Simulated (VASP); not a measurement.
Calculation: PBE GGA with D3 dispersion (Becke-Johnson damping), VASP's PBE PAW potentials (set 64) (plane waves; VASP 6.6.1).

The input files of a VASP run:

**INCAR**
```
! general
SYSTEM  = CsPbCl3
PREC    = Accurate
ENCUT   = 520
LREAL   = .FALSE.
LASPH   = .TRUE.

! electronic loop
EDIFF   = 1E-7
NELM    = 100
ALGO    = Normal
LMAXMIX = 4

! smearing
ISMEAR  = -5

! functional
GGA     = PE
IVDW    = 12

! ions
ISIF    = 2

! output
LWAVE   = .FALSE.
LCHARG  = .TRUE.
LORBIT  = 11
NEDOS   = 601

! other
LEFG    = .TRUE.
```

**POSCAR**
```
CsPbCl3
11.3295920
  0.5000000102   0.0000000000   0.0000000000
  0.0000000000   0.5000000102   0.0000000000
  0.0000000000   0.0000000000   0.5000000102
Cs Pb Cl
1 1 3
Cart
  0.0000000000   0.0000000000   0.0000000000
  0.2500000051   0.2500000051   0.2500000051
  0.2500000051   0.0000000000   0.2500000051
  0.0000000000   0.2500000051   0.2500000051
  0.2500000051   0.2500000051   0.0000000000
```

**KPOINTS**
```
Automatic mesh
0
Gamma
5 5 5
0 0 0
```

POTCAR, in this order: Cs_sv Pb_d Cl (PBE.64 set). Program: vasp_std.

Output of the run:

**OSZICAR**
```
       N       E                     dE             d eps       ncg     rms          rms(c)
DAV:   1     0.430497449659E+03    0.43050E+03   -0.19753E+04   520   0.156E+03
DAV:   2     0.329553219173E+02   -0.39754E+03   -0.38902E+03   660   0.352E+02
DAV:   3    -0.162297182141E+02   -0.49185E+02   -0.48992E+02   598   0.133E+02
DAV:   4    -0.183975357022E+02   -0.21678E+01   -0.21621E+01   728   0.370E+01
DAV:   5    -0.184537117079E+02   -0.56176E-01   -0.56134E-01   676   0.458E+00    0.518E+00
DAV:   6    -0.175801045916E+02    0.87361E+00   -0.18922E+00   726   0.154E+01    0.345E+00
DAV:   7    -0.175406034778E+02    0.39501E-01   -0.70107E-01   780   0.513E+00    0.190E+00
DAV:   8    -0.175550658715E+02   -0.14462E-01   -0.94671E-02   778   0.267E+00    0.303E-01
DAV:   9    -0.175525725040E+02    0.24934E-02   -0.27519E-02   782   0.134E+00    0.137E-01
DAV:  10    -0.175532203513E+02   -0.64785E-03   -0.27091E-03   680   0.358E-01    0.384E-02
DAV:  11    -0.175532979342E+02   -0.77583E-04   -0.19173E-04   654   0.106E-01    0.129E-02
DAV:  12    -0.175533012811E+02   -0.33469E-05   -0.31894E-05   668   0.730E-02    0.838E-03
DAV:  13    -0.175533004094E+02    0.87170E-06   -0.42841E-06   700   0.117E-02    0.248E-03
DAV:  14    -0.175533005339E+02   -0.12448E-06   -0.76386E-07   648   0.877E-03    0.164E-03
DAV:  15    -0.175533003931E+02    0.14081E-06   -0.50502E-08   440   0.291E-03    0.251E-04
DAV:  16    -0.175533003971E+02   -0.40200E-08   -0.27427E-08   388   0.112E-03
   1 F= -.18524594E+02 E0= -.18524594E+02  d E =0.000000E+00
```

OUTCAR:
```
------------------------ aborting loop because EDIFF is reached ----------------------------------------
 Edisp (eV)   -0.97129
  FORCE on cell =-STRESS in cart. coord.  units (eV):
  Direction    XX          YY          ZZ          XY          YZ          ZX
  --------------------------------------------------------------------------------------
  Total      -0.02825    -0.02825    -0.02825     0.00000     0.00000     0.00000
  in kB      -0.24895    -0.24895    -0.24895     0.00000     0.00000     0.00000
  external pressure =       -0.25 kB  Pullay stress =        0.00 kB
  volume of cell :      181.78
      direct lattice vectors                 reciprocal lattice vectors
     5.664796115  0.000000000  0.000000000     0.176528860  0.000000000  0.000000000
     0.000000000  5.664796115  0.000000000     0.000000000  0.176528860  0.000000000
     0.000000000  0.000000000  5.664796115     0.000000000  0.000000000  0.176528860
 POSITION                                       TOTAL-FORCE (eV/Angst)
 -----------------------------------------------------------------------------------
      0.00000      0.00000      0.00000         0.000000      0.000000      0.000000
      2.83240      2.83240      2.83240         0.000000      0.000000      0.000000
      2.83240      0.00000      2.83240         0.000000      0.000000      0.000000
      0.00000      2.83240      2.83240         0.000000      0.000000      0.000000
      2.83240      2.83240      0.00000         0.000000      0.000000      0.000000
 -----------------------------------------------------------------------------------
    total drift:                                0.000000     -0.000000     -0.000000
  FREE ENERGIE OF THE ION-ELECTRON SYSTEM (eV)
  ---------------------------------------------------
  free  energy   TOTEN  =       -18.5245935958 eV

  energy  without entropy=      -18.5245935958  energy(sigma->0) =      -18.52459360

 total charge

# of ion       s       p       d       tot
------------------------------------------
    1        1.829   4.713   0.010   6.553
    2        1.517   0.427   9.857  11.801
    3        1.600   3.527   0.000   5.127
    4        1.600   3.527   0.000   5.127
    5        1.600   3.527   0.000   5.127
--------------------------------------------------
tot          8.145  15.722   9.868  33.735

 Electric field gradients after diagonalization (V/A^2)
 (convention: |V_zz| > |V_xx| > |V_yy|)
----------------------------------------------------------------------
 ion       V_xx      V_yy      V_zz     asymmetry (V_yy - V_xx)/ V_zz
----------------------------------------------------------------------
   1      -0.000    -0.000    -0.000      -0.240
   2      -0.000    -0.000     0.000       0.230
   3     -43.783   -43.783    87.566       0.000
   4     -43.783   -43.783    87.566       0.000
   5     -43.783   -43.783    87.566       0.000
```
(Selected blocks of OUTCAR.)

OUTCAR:
```
 val. band max:        0.8489300219   @ k =   0.4000   0.4000   0.4000

 cond. band min:       3.8803862917   @ k =   0.4000   0.4000   0.4000


 Fermi energy:         0.8683061687

 k-point     1 :       0.0000    0.0000    0.0000
  band No.  band energies     occupation
      1     -19.8058      2.00000
      2     -15.2543      2.00000
      3     -15.2543      2.00000
      4     -15.0518      2.00000
      5     -15.0518      2.00000
      6     -15.0518      2.00000
      7     -13.4706      2.00000
      8     -12.6906      2.00000
      9     -12.6906      2.00000
     10      -6.5998      2.00000
     11      -6.5998      2.00000
     12      -6.5998      2.00000
     13      -5.1334      2.00000
     14      -2.9623      2.00000
     15      -2.9623      2.00000
     16      -2.9623      2.00000
     17      -0.9960      2.00000
     18      -0.9960      2.00000
     19      -0.9960      2.00000
     20      -0.9037      2.00000
     21      -0.9037      2.00000
     22      -0.9037      2.00000
     23       4.9020      0.00000
     24       5.9080      0.00000
     25       5.9080      0.00000
     26       6.8121      0.00000

 k-point     2 :       0.2000    0.0000    0.0000
  band No.  band energies     occupation
      1     -19.8052      2.00000
      2     -15.2543      2.00000
      3     -15.2243      2.00000
      4     -15.0522      2.00000
      5     -15.0522      2.00000
      6     -15.0517      2.00000
      7     -13.4259      2.00000
      8     -12.7875      2.00000
      9     -12.6900      2.00000
     10      -6.5963      2.00000
     11      -6.5937      2.00000
     12      -6.5937      2.00000
     13      -5.5349      2.00000
     14      -2.9372      2.00000
     15      -2.9372      2.00000
     16      -2.2477      2.00000
     17      -1.0335      2.00000
     18      -1.0287      2.00000
     19      -1.0287      2.00000
     20      -0.9382      2.00000
     21      -0.9382      2.00000
     22      -0.8832      2.00000
...
```

Unless said otherwise, spin-orbit coupling is left out, though it shifts the bands of the heavy elements here.

The compound is CsPbCl3 in the cubic perovskite structure, the ideal cubic form; the compound distorts at low or room temperature. It was relaxed first. The 5×5×5 Γ-centred mesh misses the zone corner R (0.5, 0.5, 0.5), where the band edges of this cubic perovskite lie, so the printed band edges give too wide a gap.
